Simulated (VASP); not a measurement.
Data:

```yaml
crystal:
  lattice:
    - [1.65851, -2.81517, 0.00000]
    - [1.65851, 2.81517, 0.00000]
    - [0.00000, 0.00000, 5.16218]
  atoms:
    - { symbol: Sc, position: [0.33333, 0.66667, 0.25000] }
    - { symbol: Sc, position: [0.66667, 0.33333, 0.75000] }
```

Method: PBE GGA, VASP's PBE PAW potentials (set 64) (plane waves; VASP). Settings: 480 eV cut-off, 12×12×8 Γ-centred mesh, first-order Methfessel-Paxton smearing of 0.10 eV, potentials Sc_sv.

Problem. Give the stress tensor in GPa (positive for a compressed cell).

Solution. 
```
0.70  0.00  0.00
0.00  2.31  0.00
0.00  0.00  0.66
```
The pressure is its mean diagonal, 1.22 GPa.

The compound is Sc in the hcp structure. This cell was strained or had an atom moved on purpose.
